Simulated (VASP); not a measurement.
OSZICAR of a VASP run on SrSnO$_{3}$ (space group Pm-3m):

File OSZICAR:
```
       N       E                     dE             d eps       ncg     rms          rms(c)
DAV:   1     0.345983631778E+03    0.34598E+03   -0.16769E+04  3882   0.758E+02
DAV:   2    -0.299396280670E+02   -0.37592E+03   -0.32959E+03  3275   0.280E+02
DAV:   3    -0.838951943727E+02   -0.53956E+02   -0.52538E+02  3701   0.755E+01
DAV:   4    -0.862219273927E+02   -0.23267E+01   -0.23071E+01  4248   0.143E+01
DAV:   5    -0.862531605884E+02   -0.31233E-01   -0.31224E-01  3512   0.165E+00    0.160E+01
DAV:   6    -0.711935325538E+02    0.15060E+02   -0.23254E+00  4573   0.213E+01    0.106E+01
DAV:   7    -0.693026061141E+02    0.18909E+01   -0.15512E+00  3613   0.505E+00    0.534E+00
DAV:   8    -0.734091483674E+02   -0.41065E+01   -0.62965E-01  3312   0.349E+00    0.202E+00
DAV:   9    -0.695011928208E+02    0.39080E+01   -0.33555E-01  3361   0.252E+00    0.793E-01
DAV:  10    -0.699451270172E+02   -0.44393E+00   -0.83822E-02  3442   0.130E+00    0.542E-01
DAV:  11    -0.699945227814E+02   -0.49396E-01   -0.83478E-03  3576   0.434E-01    0.399E-01
DAV:  12    -0.700019240726E+02   -0.74013E-02   -0.52152E-03  3640   0.354E-01    0.213E-01
DAV:  13    -0.700254248624E+02   -0.23501E-01   -0.10403E-02  3188   0.475E-01    0.464E-02
DAV:  14    -0.700449149121E+02   -0.19490E-01   -0.45339E-03  3188   0.264E-01    0.460E-02
DAV:  15    -0.700448612557E+02    0.53656E-04   -0.96874E-05  3816   0.340E-02    0.453E-02
DAV:  16    -0.700449034335E+02   -0.42178E-04   -0.45969E-06  3532   0.112E-02    0.486E-02
DAV:  17    -0.700448642786E+02    0.39155E-04   -0.83789E-05  3453   0.854E-02    0.189E-02
DAV:  18    -0.700449133903E+02   -0.49112E-04   -0.21320E-05  3498   0.298E-02    0.123E-02
DAV:  19    -0.700448798453E+02    0.33545E-04   -0.75790E-06  3488   0.167E-02    0.623E-03
DAV:  20    -0.700449226254E+02   -0.42780E-04   -0.25409E-05  3205   0.199E-02    0.532E-03
DAV:  21    -0.700449346212E+02   -0.11996E-04   -0.54083E-06  3272   0.935E-03    0.330E-03
DAV:  22    -0.700449348145E+02   -0.19323E-06   -0.92969E-08  3789   0.125E-03    0.302E-03
DAV:  23    -0.700449357451E+02   -0.93060E-06   -0.57840E-08  3120   0.267E-03    0.914E-04
DAV:  24    -0.700449360431E+02   -0.29806E-06   -0.60833E-08  3197   0.119E-03    0.329E-04
DAV:  25    -0.700449360361E+02    0.70431E-08   -0.15589E-08  1968   0.637E-04
   1 F= -.70044936E+02 E0= -.70044936E+02  d E =-.329393E-37
 imaginary and real dielectric function
```

Question: Which electronic solver shows in the log?

Answer: It is blocked Davidson (ALGO = Normal, or the opening steps of other solvers). The INCAR had ALGO = Normal.

Question: Can the final energy be trusted as converged?

Answer: The run converged. It stopped with EDIFF = 1E-7, NELM = 100 (r2SCAN meta-GGA, plane waves, VASP's PBE PAW potentials (set 64)). The dielectric response may not be converged in the k-mesh; for small gaps it tends to come out too large.

The structure comes from a computed database's SrSnO3 entry (Pm-3m); how it stands against other phases isn't given here. It was relaxed first.
